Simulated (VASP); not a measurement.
OSZICAR of a VASP run on YN (rock salt):

OSZICAR:
```
       N       E                     dE             d eps       ncg     rms          rms(c)
DAV:   1     0.579444385057E+02    0.57944E+02   -0.88851E+03   704   0.135E+03
DAV:   2    -0.184312023382E+02   -0.76376E+02   -0.69586E+02   888   0.260E+02
DAV:   3    -0.218010659017E+02   -0.33699E+01   -0.33470E+01   900   0.488E+01
DAV:   4    -0.219181425613E+02   -0.11708E+00   -0.11704E+00   900   0.900E+00
DAV:   5    -0.219204687683E+02   -0.23262E-02   -0.23261E-02   896   0.104E+00    0.317E+01
DAV:   6    -0.184037856743E+02    0.35167E+01   -0.17960E+01   812   0.309E+01    0.327E+01
DAV:   7    -0.182432952003E+02    0.16049E+00   -0.13180E+00   868   0.876E+00    0.242E+01
DAV:   8    -0.182350064848E+02    0.82887E-02   -0.27406E-01   848   0.497E+00    0.883E+00
DAV:   9    -0.182232536162E+02    0.11753E-01   -0.43204E-02   832   0.180E+00    0.699E-01
DAV:  10    -0.182234029507E+02   -0.14933E-03   -0.73351E-04   888   0.277E-01    0.615E-01
DAV:  11    -0.182236122470E+02   -0.20930E-03   -0.83466E-04   788   0.321E-01    0.104E-01
DAV:  12    -0.182236017644E+02    0.10483E-04   -0.79385E-05   832   0.809E-02    0.121E-01
DAV:  13    -0.182236012400E+02    0.52445E-06   -0.27259E-06   768   0.169E-02
   1 F= -.18223601E+02 E0= -.18223594E+02  d E =-.149029E-04
```

Task: Which electronic solver shows in the log?

Result: It is blocked Davidson (ALGO = Normal, or the opening steps of other solvers). The INCAR had ALGO = Normal.

Task: Can the final energy be trusted as converged?

Result: The calculation finished and met its thresholds. It stopped with EDIFF = 1E-6, NELM = 100 (PBE GGA, plane waves, VASP's PBE PAW potentials (set 64)).

The compound is YN in the rock salt structure. The cell was not relaxed at this level. The run is one of a series of settings (SYMPREC = 1E-3 against the base run), some of them coarse on purpose.
